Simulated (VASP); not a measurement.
Output of a VASP run:

### OSZICAR
```
       N       E                     dE             d eps       ncg     rms          rms(c)
DAV:   1     0.351631424704E+03    0.35163E+03   -0.15750E+04  6352   0.603E+02
DAV:   2    -0.196050855005E+02   -0.37124E+03   -0.34180E+03  6688   0.204E+02
DAV:   3    -0.508520229186E+02   -0.31247E+02   -0.30015E+02  8168   0.572E+01
DAV:   4    -0.519817841070E+02   -0.11298E+01   -0.11249E+01  7560   0.902E+00
DAV:   5    -0.519932807027E+02   -0.11497E-01   -0.11495E-01  7368   0.858E-01    0.240E+01
DAV:   6    -0.427125799957E+02    0.92807E+01   -0.11304E+01  8184   0.260E+01    0.106E+01
DAV:   7    -0.421861100545E+02    0.52647E+00   -0.38188E+00  7504   0.809E+00    0.702E+00
DAV:   8    -0.422910080317E+02   -0.10490E+00   -0.16256E+00  7648   0.623E+00    0.481E+00
DAV:   9    -0.420479600792E+02    0.24305E+00   -0.39934E-01  7368   0.274E+00    0.192E+00
DAV:  10    -0.420097430247E+02    0.38217E-01   -0.56400E-02  8312   0.114E+00    0.404E-01
DAV:  11    -0.420087463377E+02    0.99669E-03   -0.80731E-03  8224   0.298E-01    0.124E-01
DAV:  12    -0.420087557402E+02   -0.94026E-05   -0.34976E-04  7104   0.673E-02    0.845E-02
DAV:  13    -0.420087718576E+02   -0.16117E-04   -0.69256E-05  7424   0.427E-02    0.229E-02
DAV:  14    -0.420087661063E+02    0.57513E-05   -0.11517E-05  7952   0.171E-02    0.612E-03
DAV:  15    -0.420087659621E+02    0.14421E-06   -0.14545E-06  8224   0.453E-03    0.439E-03
DAV:  16    -0.420087658612E+02    0.10096E-06   -0.81338E-08  6168   0.114E-03    0.182E-03
DAV:  17    -0.420087658461E+02    0.15103E-07   -0.21088E-08  4152   0.760E-04
   1 F= -.42008766E+02 E0= -.42008766E+02  d E =-.774230E-27
 imaginary and real dielectric function
```

File OUTCAR:
```
------------------------ aborting loop because EDIFF is reached ----------------------------------------
  FORCE on cell =-STRESS in cart. coord.  units (eV):
  Direction    XX          YY          ZZ          XY          YZ          ZX
  --------------------------------------------------------------------------------------
  Total       -0.0378903     -0.0378903     -0.0657510      0.0000000      0.0000000      0.0000000
  in kB       -0.9433987     -0.9433987     -1.6370804      0.0000000      0.0000000      0.0000000
  external PRESSURE =      -1.1746260 kB  Pullay stress =       0.0000000 kB
  volume of cell :       64.35
      direct lattice vectors                 reciprocal lattice vectors
     2.829544208  1.633638099  2.320168067     0.176706905  0.102021780  0.143667753
    -2.829544208  1.633638099  2.320168067    -0.176706905  0.102021780  0.143667753
     0.000000000 -3.267276198  2.320168067     0.000000000 -0.204043560  0.143667753
 POSITION                                       TOTAL-FORCE (eV/Angst)
 -----------------------------------------------------------------------------------
      0.00000     -0.00000      6.95228         0.000000      0.000000     -0.001207
      0.00000     -0.00000      3.38656         0.000000     -0.000000      0.007793
      0.00000      1.60964      2.41052         0.000000     -0.002782     -0.002196
     -1.39399     -0.80482      2.41052         0.002409      0.001391     -0.002196
      1.39399     -0.80482      2.41052        -0.002409      0.001391     -0.002196
 -----------------------------------------------------------------------------------
    total drift:                                0.000000     -0.000000      0.000269
  FREE ENERGIE OF THE ION-ELECTRON SYSTEM (eV)
  ---------------------------------------------------
  free  energy   TOTEN  =       -42.0087658461 eV

  energy  without entropy=      -42.0087658461  energy(sigma->0) =      -42.00876585

 plasma frequency squared (from intraband transitions) (eV^2)
  --------------------------------------------------------------------------------------
       0.000       0.000       0.000
      -0.000       0.000      -0.000
       0.000      -0.000       0.000

 plasma frequency squared (from interband transitions, int dw w eps(2)(w)) (eV^2)
  --------------------------------------------------------------------------------------
     635.259       0.000      -0.000       0.000       0.000       0.000
       0.000       0.000     635.259       0.000      -0.000      -0.000
       0.000      -0.000      -0.000       0.000     635.483       0.000
```
(Selected blocks of OUTCAR.)

**POSCAR**
```
BaTiO3
1
    2.8295442084     1.6336380991     2.3201680674
   -2.8295442084     1.6336380991     2.3201680674
    0.0000000000    -3.2672761983     2.3201680674
Ba Ti O
1 1 3
Direct
  0.9988181571   0.9988181571   0.9988181571
  0.4865388848   0.4865388848   0.4865388848
  0.5105329837   0.5105329837   0.0178769909
  0.0178769909   0.5105329837   0.5105329837
  0.5105329837   0.0178769909   0.5105329837
```

Task: Write an INCAR and KPOINTS that could have produced this output.

Result: Several could match; the one computed here: the input of the run itself, PBEsol GGA, plane waves, VASP's PBE PAW potentials (set 64).

KPOINTS:
```
Automatic
0
Gamma
  7 7 7
```

### INCAR
```
SYSTEM=BaTiO3
PREC=Accurate; ENCUT=520; LREAL=.FALSE.
LASPH=.TRUE.; NBANDS=72
EDIFF=1E-7; NELM=100; ALGO=Normal
LMAXMIX=4
ISMEAR=0; SIGMA=0.01
GGA=PS
LWAVE=.FALSE.; LCHARG=.FALSE.; NEDOS=1001
LOPTICS=.TRUE.; CSHIFT=0.1
```

POTCAR, in this order: Ba_sv Ti_sv O (PBE.64 set). Program: vasp_std.

The dielectric response may not be converged in the k-mesh; for small gaps it tends to come out too large.

The structure comes from a measured BaTiO3 entry (R3m) of the Crystallography Open Database, whose conditions weren't checked. It was relaxed first.
